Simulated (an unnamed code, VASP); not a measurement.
# H13C10 (amorphous poly(phenylene vinylene) with methane at 250 K): VASP beside the unnamed code, part 2 of 2

Wanted: the spread between two codes on one cell, functional and k mesh. Of the first pair: The structure shown is the start of the unnamed-code relaxation below; VASP solves that cell, so the two are compared at the walk's first step.

VASP 6.6.1 and the unnamed code.

So far. Step 3 (VASP: single point, LDA, start cell, pair 1): The run ends at a pressure of -0.64 GPa, with forces up to 0.29 eV/Å.

## 4. Differences

Known differences besides the potentials themselves: the two LDA forms differ slightly; the cutoff is 420 eV in the unnamed code and 520 eV in VASP (PREC = Accurate, projectors in real space); VASP's log shows a relativistic correction to its local exchange, the unnamed code's none. Total energies have different zeros and are not compared.

Forces on 10 of the 138 atoms, those with the largest forces and the largest differences (eV/Å; atoms numbered as in POSCAR):

```tsv
atom	unnamed code x, y, z	VASP x, y, z
C53	0.197, -0.207, 0.013	0.191, -0.205, 0.023
H62	0.267, 0.052, 0.080	0.227, 0.041, 0.061
H76	-0.254, 0.047, -0.078	-0.209, 0.036, -0.058
H77	0.032, -0.017, -0.021	0.015, 0.018, 0.011
H95	-0.192, 0.100, -0.001	-0.152, 0.068, 0.001
H113	0.312, 0.026, -0.029	0.265, 0.020, -0.022
H119	0.291, 0.032, -0.079	0.246, 0.026, -0.063
H126	-0.334, -0.051, 0.003	-0.286, -0.041, 0.003
H130	0.310, -0.066, 0.029	0.263, -0.054, 0.022
H132	-0.307, 0.035, 0.048	-0.261, 0.027, 0.039
```

The forces differ by 21 meV/Å r.m.s., which is 28.8 % of the r.m.s. force of 0.074 eV/Å (both taken over all components).

## 5. The unnamed code: relaxation, LDA

This run makes the geometry at which the two programs are then compared.

The structure compared here is the end of the unnamed-code relaxation.

This is the run of step 2 again, met here at its other cell.

## 6. VASP: single point, LDA, relaxed atoms in a fixed cell, pair 2

The same cell, functional (in two slightly different forms), mesh and smearing now go to VASP, with its own data sets.

The input, INCAR:

```
SYSTEM = H13C10
PREC = Accurate
ENCUT = 600
EDIFF = 1E-06
NELM = 120
ISMEAR = 0
SIGMA = 0.05
LREAL = Auto
ALGO = Normal
GGA = CA
NBANDS = 255
LORBIT = 11
LWAVE = .FALSE.
LCHARG = .FALSE.
ISIF = 2
LASPH = .TRUE.
GGA_COMPAT = .FALSE.
EFERMI = MIDGAP
```

The input, POSCAR:

```
H13C10
1.0
   10.2150900000      0.2349400000     -0.2789200000
    0.2372900000     10.4859900000     -0.1170500000
   -0.2817100000     -0.1170500000     11.4320000000
C H
60 78
Direct
    0.9501000000      0.4651300000      0.9164100000
    0.9670900000      0.4242300000      0.0397000000
    0.0017200000      0.5084800000      0.1306500000
    0.0251400000      0.4676300000      0.2443100000
    0.0140400000      0.3395000000      0.2716000000
    0.9736400000      0.2563400000      0.1808600000
    0.9517800000      0.2974500000      0.0677900000
    0.0433400000      0.2886400000      0.3863400000
    0.1153500000      0.3427600000      0.4738700000
    0.1412000000      0.2909100000      0.5888200000
    0.2386400000      0.3409200000      0.6647900000
    0.2618200000      0.2970900000      0.7770200000
    0.1878900000      0.2007900000      0.8191300000
    0.0921400000      0.1493700000      0.7425000000
    0.0688200000      0.1932900000      0.6305500000
    0.2025100000      0.1538800000      0.9372100000
    0.2778500000      0.1992200000      0.0262800000
    0.2755900000      0.1538000000      0.1470100000
    0.5606100000      0.8866400000      0.0049900000
    0.5800600000      0.8278200000      0.1215800000
    0.6819400000      0.7382200000      0.1468600000
    0.6922500000      0.6757800000      0.2522700000
    0.6034200000      0.7041300000      0.3390000000
    0.5034500000      0.7962200000      0.3146300000
    0.4915500000      0.8556100000      0.2080000000
    0.6130400000      0.6372800000      0.4482500000
    0.5676200000      0.6815600000      0.5503600000
    0.5729000000      0.6081400000      0.6557600000
    0.5910400000      0.6674400000      0.7656100000
    0.6040100000      0.5963300000      0.8658600000
[... 102 atom lines left out ...]
    0.1589400000      0.6249600000      0.7120300000
    0.1875100000      0.5837900000      0.8626800000
    0.4401200000      0.3895700000      0.2500800000
    0.3644900000      0.3696900000      0.3871200000
    0.2798500000      0.4588800000      0.2724400000
    0.4213900000      0.5228300000      0.3498100000
```

The input, KPOINTS:

```
Automatic mesh
0
Gamma
1 1 1
0 0 0
```

Potentials, in the order of the species: C and H (LDA family, release 64).

Launch:

```
> export OMP_NUM_THREADS=3
> mpirun -np 1 vasp_gam
```

Numbers of over 12 decimals in the logs are rounded to 6 here.

Log:

```text
[... set-up lines as in an earlier step ...]
 entering main loop
       N       E                     dE             d eps       ncg     rms          rms(c)
DAV:   1     0.197926333539E+04    0.19793E+04   -0.17563E+05   510   0.129E+03
DAV:   2    -0.721145149170E+03   -0.27004E+04   -0.25220E+04   637   0.277E+02
DAV:   3    -0.969401499447E+03   -0.24826E+03   -0.24560E+03   636   0.831E+01
DAV:   4    -0.975816384850E+03   -0.64149E+01   -0.63950E+01   636   0.153E+01
[...]
DAV:  15    -0.881606468709E+03    0.40148E-05   -0.21398E-05   612   0.121E-02    0.618E-03
DAV:  16    -0.881606466553E+03    0.21559E-05   -0.43256E-06   628   0.785E-03    0.379E-03
DAV:  17    -0.881606465891E+03    0.66202E-06   -0.25748E-06   556   0.575E-03
   1 F= -.88160647E+03 E0= -.88160647E+03  d E =0.000000E+00
```

Parts of OUTCAR (step 6):

```text
  FREE ENERGIE OF THE ION-ELECTRON SYSTEM (eV)
  ---------------------------------------------------
  free  energy   TOTEN  =      -881.6064658909 eV

  energy  without entropy=     -881.6064658909  energy(sigma->0) =     -881.60646589
```

The run ends at a pressure of 0.06 GPa, with forces up to 0.068 eV/Å.

## 7. Side by side

What differs besides the data sets and the points named for the pairs above, as far as they apply: the cutoff is 420 eV in the unnamed code and 600 eV in VASP (PREC = Accurate, projectors in real space). Total energies have different zeros and are not compared.

Compared:

```tsv
quantity	unnamed code	VASP	difference
pressure (GPa)	-0.04	0.06	-0.10
gap on the k mesh (eV)	2.115	2.116	-0.001
```

Forces on 9 of the 138 atoms, those with the largest forces and the largest differences (eV/Å; atoms numbered as in POSCAR):

```tsv
atom	unnamed code x, y, z	VASP x, y, z
H62	-0.018, -0.006, -0.006	-0.057, -0.017, -0.024
H76	0.013, -0.006, 0.009	0.053, -0.016, 0.027
H80	0.018, 0.001, -0.006	0.054, 0.006, -0.028
H81	-0.005, -0.005, -0.001	-0.033, -0.030, -0.030
H98	0.023, 0.003, -0.004	0.062, 0.020, 0.004
H113	-0.019, -0.010, 0.010	-0.062, -0.017, 0.017
H114	-0.004, 0.007, -0.006	-0.003, 0.051, -0.021
H126	0.022, 0.005, 0.000	0.066, 0.015, 0.001
H132	0.022, -0.003, -0.003	0.067, -0.011, -0.011
```

The forces differ by 20 meV/Å r.m.s., where the r.m.s. force is 0.008 eV/Å in the unnamed code and 0.023 eV/Å in VASP: the atoms lie near their places of rest in the unnamed code, so a percentage would say little (all taken over all components). A gap on the mesh is an upper bound, since the band edges may lie between its points.

## 8. Results

```
r.m.s. force difference (single point, LDA, start cell, pair 1)                    : 21 meV/Å
r.m.s. force difference (single point, LDA, relaxed atoms in a fixed cell, pair 2) : 20 meV/Å
```

In words: The r.m.s. force difference is 21 meV/Å (single point, LDA, start cell, pair 1), beyond the 12 meV/Å picked in this series as the mark of a large difference. What causes the difference of the single point, LDA, start cell, pair 1 pair stays open here. What causes the difference of the single point, LDA, relaxed atoms in a fixed cell, pair 2 pair stays open here. How closely two codes agree says nothing of how well the functional describes the real material.

[Lines on the potential files, build, host, timing and source positions are cut from VASP's logs without a mark.]

[Logs are printed without paths, hosts, clocks, repeated set-up lines and the standing remarks that a program may print on its own settings, such as how far it seeks lower states.]

[Hosts, paths, dates, database ids (printed as entryN), source tags and the programs' standing remarks are cut or masked in the printed files.]

[VASP runs that did not converge can be left out without a line of their own.]
